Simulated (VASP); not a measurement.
# Lattice of CdS (Greenockite) across functionals and dispersion corrections

Aim: relax CdS (Greenockite) at several levels and hold each cell against experiment. The levels: LDA, PBE, r2SCAN, PBE + D3(BJ), r2SCAN + rVV10, SCAN, PBE + D4 and revPBE + D3(BJ). LASPH is on for some levels and off for others; the table marks which. The start is a cell from a database of measured crystal structures.

Main program and level: VASP 6.6.1; LDA; plane waves and PAW (Cd, S), in the first sound run; inputs show where later runs differ.

The database entry behind the starting cell differs from later determinations by our own check (about 0.35 % long), so it need not match the best structure at ambient conditions.

### Step 1. Starting point

Before any relaxation, the start is as follows. It takes space group P6_3mc (No. 186, hexagonal). Conventional cell: a = 4.150 Å, b = 4.150 Å, c = 6.737 Å, α = 90.00°, β = 90.00°, γ = 120.00°. Nearest to Cd lie 4 S at 2.53 to 2.54 Å. S has 4 Cd at 2.53 to 2.54 Å nearest. Farther neighbours and most contacts between anions are not listed.

Coordinates:

```cif
data_structure
_symmetry_space_group_name_H-M 'P6_3mc'
_symmetry_Int_Tables_number 186
_cell_length_a 4.1500
_cell_length_b 4.1500
_cell_length_c 6.7370
_cell_angle_alpha 90.000
_cell_angle_beta 90.000
_cell_angle_gamma 120.000
_cell_volume 100.48
loop_
_atom_site_label
_atom_site_type_symbol
_atom_site_symmetry_multiplicity
_atom_site_Wyckoff_symbol
_atom_site_fract_x
_atom_site_fract_y
_atom_site_fract_z
_atom_site_occupancy
Cd1 Cd 2 b 0.33333 0.66667 0.00000 1
S1 S 2 b 0.33333 0.66667 0.37500 1
```

### Step 2. Relaxation with LDA

The start need not lie at this functional's minimum. ISIF = 3 frees volume, shape and positions, and EDIFFG sets the threshold on forces and stress at which the search stops. LDA, the lowest rung, knows the local density alone.

Input file INCAR:

```
SYSTEM = CdS
PREC = Accurate
ENCUT = 520
EDIFF = 1E-06
NELM = 100
ISMEAR = -1
SIGMA = 0.05
LREAL = .FALSE.
ALGO = Normal
GGA = CA
NBANDS = 24
LORBIT = 11
LWAVE = .FALSE.
LCHARG = .FALSE.
KPAR = 4
IBRION = 2
NSW = 60
ISIF = 3
EDIFFG = -0.01
```

Input file POSCAR:

```
CdS
1.0
    4.1500000000      0.0000000000      0.0000000000
   -2.0750000000      3.5940054257      0.0000000000
    0.0000000000      0.0000000000      6.7370000000
Cd S
2 2
Direct
    0.3333333333      0.6666666667      0.0000000000
    0.6666666667      0.3333333333      0.5000000000
    0.3333333333      0.6666666667      0.3750000000
    0.6666666667      0.3333333333      0.8750000000
```

Input file KPOINTS:

```
Automatic mesh
0
Gamma
7 7 4
0 0 0
```

PAW data sets: Cd and S (PBE family, release 64).

Launch:

```console
> mpirun -np 4 vasp_std
```

The program printed:

```text
[banner, memory and clock lines left out]
running    4 mpi-ranks, on    1 nodes
 distrk:  each k-point on    1 cores,    4 groups
 distr:  one band on    1 cores,    1 groups

 POSCAR found type information on POSCAR CdS
 POSCAR found :  2 types and       4 ions
|                                                                             |
|               ----> ADVICE to this user running VASP <----                  |
|                                                                             |
|     You enforced a specific xc type in the INCAR file but a different       |
|     [... a line on the potential file left out ...]
|     I HOPE YOU KNOW WHAT YOU ARE DOING!                                     |
|                                                                             |

 LDA part: xc-table for (Slater(with rela. corr.)+CA(PZ))
 , standard interpolation
 POSCAR, INCAR and KPOINTS ok, starting setup
 FFT: planning ... GRIDC
 FFT: planning ... GRID_SOFT
 FFT: planning ... GRID
 WAVECAR not read
 entering main loop
       N       E                     dE             d eps       ncg     rms          rms(c)
DAV:   1     0.246798775602E+03    0.24680E+03   -0.17722E+04  1152   0.138E+03
DAV:   2    -0.316499676315E+01   -0.24996E+03   -0.24246E+03  1352   0.337E+02
DAV:   3    -0.158233443764E+02   -0.12658E+02   -0.12614E+02  1432   0.772E+01
DAV:   4    -0.159462890625E+02   -0.12294E+00   -0.12290E+00  1376   0.755E+00
DAV:   5    -0.159484585943E+02   -0.21695E-02   -0.21695E-02  1456   0.947E-01    0.992E+00
DAV:   6    -0.148974489129E+02    0.10510E+01   -0.24529E+00  1536   0.183E+01    0.786E+00
DAV:   7    -0.148821273718E+02    0.15322E-01   -0.68748E-01  1344   0.474E+00    0.394E+00
DAV:   8    -0.148731083580E+02    0.90190E-02   -0.10377E-01  1256   0.330E+00    0.456E-01
DAV:   9    -0.148694357491E+02    0.36726E-02   -0.21384E-02  1520   0.180E+00    0.109E-01
DAV:  10    -0.148694572855E+02   -0.21536E-04   -0.11704E-03  1360   0.273E-01    0.773E-02
DAV:  11    -0.148694624276E+02   -0.51421E-05   -0.75779E-05  1448   0.585E-02    0.697E-02
DAV:  12    -0.148694702068E+02   -0.77792E-05   -0.34995E-05  1352   0.369E-02    0.210E-02
DAV:  13    -0.148694677883E+02    0.24186E-05   -0.78334E-06  1384   0.219E-02    0.926E-03
DAV:  14    -0.148694676572E+02    0.13110E-06   -0.25662E-07   696   0.482E-03
   1 F= -.14869468E+02 E0= -.14869467E+02  d E =-.148695E+02
 curvature:   0.00 expect dE= 0.000E+00 dE for cont linesearch  0.000E+00
 trial: gam= 0.00000 g(F)=  0.787E-03 g(S)=  0.935E-01 ort = 0.000E+00 (trialstep = 0.100E+01)
 search vector abs. value=  0.943E-01
 bond charge predicted
       N       E                     dE             d eps       ncg     rms          rms(c)
DAV:   1    -0.161190334295E+02   -0.12496E+01   -0.24850E+01  1232   0.513E+01    0.755E+00
DAV:   2    -0.149961891842E+02    0.11228E+01   -0.33007E+00  1280   0.239E+01    0.243E+00
DAV:   3    -0.149097563533E+02    0.86433E-01   -0.34422E-01  1248   0.462E+00    0.199E+00
DAV:   4    -0.149017499500E+02    0.80064E-02   -0.18019E-02  1216   0.136E+00    0.684E-01
DAV:   5    -0.148988367849E+02    0.29132E-02   -0.50863E-03  1440   0.843E-01    0.313E-01
DAV:   6    -0.148987866509E+02    0.50134E-04   -0.96663E-04  1192   0.246E-01    0.587E-02
DAV:   7    -0.148987862051E+02    0.44577E-06   -0.32283E-05  1448   0.590E-02    0.307E-02
DAV:   8    -0.148987859653E+02    0.23981E-06   -0.49137E-06  1240   0.121E-02
   2 F= -.14898786E+02 E0= -.14898786E+02  d E =-.293183E-01
[...]
3 F= -.14904409E+02 E0= -.14904409E+02  d E =-.349416E-01
 curvature:  -0.35 expect dE=-0.508E-04 dE for cont linesearch -0.158E-08
 trial: gam= 0.00133 g(F)=  0.658E-04 g(S)=  0.805E-04 ort = 0.207E-04 (trialstep = 0.944E+00)
 search vector abs. value=  0.146E-03
 bond charge predicted
       N       E                     dE             d eps       ncg     rms          rms(c)
DAV:   1    -0.149046695130E+02   -0.26060E-03   -0.29087E-02  1152   0.110E+00    0.115E-01
DAV:   2    -0.149045428662E+02    0.12665E-03   -0.76140E-04  1344   0.226E-01    0.456E-02
DAV:   3    -0.149044823050E+02    0.60561E-04   -0.67647E-05  1368   0.658E-02    0.239E-02
DAV:   4    -0.149044686631E+02    0.13642E-04   -0.29391E-05  1368   0.402E-02    0.715E-03
DAV:   5    -0.149044684361E+02    0.22705E-06   -0.32360E-06  1192   0.157E-02
   4 F= -.14904468E+02 E0= -.14904468E+02  d E =-.591651E-04
 trial-energy change:   -0.000059  1 .order   -0.000062   -0.000138    0.000014
 step:   0.8563(harm=  0.8563)  dis= 0.00077  next Energy=   -14.904472 (dE=-0.626E-04)
 reached required accuracy - stopping structural energy minimisation
```

The job ended after 15 s (4 MPI ranks of Intel Xeon 6975P-C (Granite Rapids), shared host; peak memory 0.83 GiB; 59 s of CPU time).

Lines that name or quote the potential files are left out of all logs, and their timing lines are given in words.

From OUTCAR (step 2):

```text
ion  position               nearest neighbor table
   1  0.333  0.667  0.000-   3 2.53   4 2.54   4 2.54   4 2.54
   2  0.667  0.333  0.500-   4 2.53   3 2.54   3 2.54   3 2.54
   3  0.333  0.667  0.375-   1 2.53   2 2.54   2 2.54   2 2.54
   4  0.667  0.333  0.875-   2 2.53   1 2.54   1 2.54   1 2.54

  LATTYP: Found a hexagonal cell.
 ALAT       =     4.1500000000
 C/A-ratio  =     1.6233734940

 Subroutine GETGRP returns: Found 12 space group operations
 (whereof  6 operations were pure point group operations)

The static configuration has the point symmetry C_3v.
 The point group associated with its full space group is C_6v.

 Found     24 irreducible k-points:

   k-points           NKPTS =     24   k-points in BZ     NKDIM =     24   number of bands    NBANDS=     24

   dimension x,y,z NGX =    32 NGY =   32 NGZ =   50
   dimension x,y,z NGXF=    64 NGYF=   64 NGZF=  100

   ENCUT  =  520.0 eV  38.22 Ry    6.18 a.u.   7.72  7.72 12.53*2*pi/ulx,y,z

   NELECT =      36.0000    total number of electrons

 k-points in reciprocal lattice and weights: Automatic mesh
   0.00000000  0.00000000  0.00000000       0.005
   0.14285714 -0.00000000  0.00000000       0.031
   0.28571429 -0.00000000  0.00000000       0.031
   0.42857143 -0.00000000  0.00000000       0.031
   0.14285714  0.14285714  0.00000000       0.031
   0.28571429  0.14285714  0.00000000       0.061
   0.42857143  0.14285714  0.00000000       0.031
   0.28571429  0.28571429  0.00000000       0.031
   0.00000000  0.00000000  0.25000000       0.010
[...]
0.42857143  0.14285714  0.50000000       0.031
   0.28571429  0.28571429  0.50000000       0.031

 average (electrostatic) potential at core
       1 -39.0662       2 -39.0662       3 -89.1232       4 -89.1232

 E-fermi :   1.8559

 k-point     1 :       0.0000    0.0000    0.0000
  band No.  band energies     occupation
    ...
     14       0.4931      2.00000
     15       0.4931      2.00000
     16       1.2546      1.99999
     17       1.3162      1.99996
     18       1.3162      1.99996
     19       2.3413      0.00012
     20       3.9371      0.00000
     21       7.6167      0.00000
     22       7.6167      0.00000
     23       7.8954      0.00000
    ...

 k-point     2 :       0.1429   -0.0000    0.0000
  band No.  band energies     occupation
    ...
     14      -0.3403      2.00000
     15       0.2276      2.00000
     16       0.2520      2.00000
     17       1.0939      2.00000
     18       1.1608      2.00000
     19       3.3432      0.00000
     20       4.6871      0.00000
     21       6.9886      0.00000
     22       7.9213      0.00000
     23       8.0525      0.00000
    ...

 k-point     3 :       0.2857   -0.0000    0.0000
  band No.  band energies     occupation
    ...
     14      -1.6084      2.00000
     15      -1.0613      2.00000
     16      -0.2951      2.00000
     17       0.6112      2.00000
     18       0.8086      2.00000
     19       4.4030      0.00000
     20       5.1879      0.00000
     21       6.5845      0.00000
     22       7.4262      0.00000
     23       8.2533      0.00000
    ...

  Total        0.0031526      0.0031526     -0.0138475      0.0000000      0.0000000      0.0000000
  in kB        0.0524094      0.0524094     -0.2302063      0.0000000      0.0000000      0.0000000
  external PRESSURE =      -0.0417959 kB  Pullay stress =       0.0000000 kB

  energy-cutoff  :      520.00
  volume of cell :       96.37
      direct lattice vectors                 reciprocal lattice vectors
     4.086540653  0.000000000  0.000000000     0.244705751  0.141280931 -0.000000000
    -2.043270327  3.539048019 -0.000000000     0.000000000  0.282561863  0.000000000
     0.000000000 -0.000000000  6.663800207     0.000000000  0.000000000  0.150064523

 POSITION                                       TOTAL-FORCE (eV/Angst)
 -----------------------------------------------------------------------------------
     -0.00000      2.35937      6.66077         0.000000     -0.000000      0.000252
      2.04327      1.17968      3.32887         0.000000     -0.000000      0.000252
     -0.00000      2.35937      2.50195        -0.000000      0.000000     -0.000252
      2.04327      1.17968      5.83385        -0.000000      0.000000     -0.000252
 -----------------------------------------------------------------------------------
    total drift:                               -0.000000      0.000000     -0.000094

  FREE ENERGIE OF THE ION-ELECTRON SYSTEM (eV)
  ---------------------------------------------------
  free  energy   TOTEN  =       -14.9044684361 eV

  energy  without entropy=      -14.9044677120  energy(sigma->0) =      -14.90446807

 reached required accuracy - stopping structural energy minimisation

 total charge
# of ion       s       p       d       tot
------------------------------------------
    1        0.444   0.354   9.562  10.359
    2        0.444   0.354   9.562  10.359
    3        1.313   2.372   0.000   3.686
    4        1.313   2.372   0.000   3.686
--------------------------------------------------
tot          3.514   5.452  19.123  28.089

[... 3 further parts left out ...]
```

The gap is read on the k-mesh alone, so it is an upper bound where the band edges lie off the mesh, and a coarse mesh can show a gap where there is none. The PAW data sets were made with PBE, though LDA sets exist; this is a small mismatch. The run keeps the 12 symmetry operations of its start, so it cannot find a distortion of lower symmetry.

Step by step:

```
step  energy less that of the first step (eV)  largest force (eV/Å)  pressure (GPa)  volume (Å³)
   1                                   0.0000                0.0639           -2.55       100.48
   2                                  -0.0293                0.0046            1.19        94.79
   3                                  -0.0349                0.0185            0.01        96.35
   4                                  -0.0350                0.0003            0.00        96.37
```

```csv
"conventional cell, symmetrised",before,after,change
a (Å),4.150,4.087,-1.5 %
b (Å),4.150,4.087,-1.5 %
c (Å),6.737,6.664,-1.1 %
volume (Å³/atom),25.12,24.09,-4.1 %
```

Final coordinates:

```xyz
4
Lattice="4.0865 0.0000 0.0000 -2.0433 3.5390 0.0000 0.0000 0.0000 6.6638" Properties=species:S:1:pos:R:3 pbc="T T T"
Cd    0.0000    2.3594   -0.0030
Cd    2.0433    1.1797    3.3289
S     0.0000    2.3594    2.5020
S     2.0433    1.1797    5.8339
```

Numbers from this step:

| Item | Value |
| --- | --- |
| electrons | 36 |
| bands | 24 |
| irreducible k-points | 24 |
| symmetry operations | 12 |
| free energy (TOTEN) | -14.90 eV |
| Fermi energy | 1.856 eV |
| pressure | -0.004180 GPa |
| metallic, judged on the points sampled | no |
| valence top at k | 0, 0, 0 |
| conduction bottom at k | 0, 0, 0 |
| least direct gap at k | 0, 0, 0 |
| SCF cycles over all ionic steps | 34 |
| gap on the k-mesh | 1.025 eV |
| least direct gap on the k-mesh | 1.025 eV |

It ends with forces under 0.001 eV/Å and a pressure of 0.00 GPa. The volume lies -4.1 % from that of the database's start, part of which can be the thermal and zero-point expansion of its experiment. LDA is known to overbind. The conventional cell has a = 4.087 and c = 6.664 Å.

(Part 1 of 3 ends here.)

[Lines on the potential files, build, host, timing and source positions are cut from VASP's logs without a mark.]

[Logs are printed without paths, hosts, clocks, repeated set-up lines and the standing remarks that a program may print on its own settings, such as how far it seeks lower states.]

[Hosts, paths, dates, database ids (printed as entryN), source tags and the programs' standing remarks are cut or masked in the printed files.]

[A measured line is paired with the nearest computed mode of its activity, which favours agreement.]

[In band tables of VASP the shares of atoms and orbitals are scaled to a sum of 1 inside the atoms' spheres.]
